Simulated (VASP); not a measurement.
Here is the system:

```
CELL_PARAMETERS angstrom
      0.00000     2.80147     2.80147
      2.80147     0.00000     2.80147
      2.80147     2.80147     0.00000
ATOMIC_POSITIONS crystal
  Cr 0.00000 0.00000 0.00000
  Te 0.50000 0.50000 0.50000
```
Starting moments (μB, in the order of the record's atoms Cr Te): 3.6 -0.1.

Method: PBEsol GGA, VASP's PBE PAW potentials (set 64) (plane waves; VASP 6.6.1). Run with 400 eV cut-off, 13×13×13 Γ-centred mesh, tetrahedra with Blöchl corrections, potentials Cr_pv Te.

Unless said otherwise, spin-orbit coupling is left out, though it shifts the bands of the heavy elements here.

**Question.** Predict the cell moment, energy per atom (σ→0), band gap (on the k-mesh) with the smallest direct gap where there is one.

**Answer.** 
The band gap (on the k-mesh) is none (metal, semimetal or under 0.01 eV) and the cell moment is 3.95 μB. The energy per atom (σ→0) comes out as -6.771 eV/atom.

**Question.** Give the moment on each site (PAW-sphere projection).

**Answer.** 
```tsv
site	moment (μB)
Cr1	3.65
Te2	-0.09
```

Total energies compare only between runs with the same potentials, cut-off and functional.

The structure was generated: CrTe was put into the rock salt type (Fm-3m), which need not be its known phase. It was relaxed first, which changed the volume by -18 %.
